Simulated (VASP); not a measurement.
# Results of a VASP single-point calculation on Ca2Si (strained antifluorite)

POSCAR

```
Si Ca
 1.0000000000000000
     0.0000000000000000    3.5797138339000001    3.5797138339000001
     3.4676687908999999    0.0000000000000000    3.5797138339000001
     3.4676687908999999    3.5797138339000001    0.0000000000000000
 Si  Ca
   1   2
Cartesian
  0.0000000000000000  0.0000000000000000  0.0000000000000000
  1.7338343954499997  1.7898569169500000  1.7898569169500000
  5.2015031863499992  5.3695707508500004  5.3695707508500012
```

- gap between bands v and c: 0.64 eV
- least direct gap: 0.64 eV

Band v is the last that the valence electrons fill when counted band by band, and c is the next. Levels in eV from the top of v:

```csv
point,v−1,v,c,c+1
Γ,-0.52,-0.42,2.13,2.13
X,-0.05,0.00,0.64,2.15
K,-0.94,-0.03,1.16,2.80
L,-0.21,-0.07,2.67,2.78
W,-1.25,-0.38,1.39,3.06
```

Which of these levels of theory gave these results?
A. PBE
B. HSE06
C. r²SCAN
D. PBE0
E. PBE with spin–orbit coupling
F. LDA
G. PBEsol

C.

The INCAR was:

```
LCHARG = .TRUE.
NBANDS = 19
LELF = .TRUE.
EDIFF = 1E-7
SIGMA = 0.01
ALGO = Normal
LREAL = .FALSE.
LASPH = .TRUE.
ENCUT = 520
ISMEAR = 0
METAGGA = R2SCAN
ISIF = 2
NELM = 120
NSW = 0
IBRION = -1
PREC = Accurate
LWAVE = .FALSE.
```

Time and hardware: the r2SCAN single point behind this (3 atoms in its input) took 2 min on one MPI rank of Intel Xeon 6975P-C. The command was `mpirun -np 1 vasp_std`. The host was shared, so the time is rough.
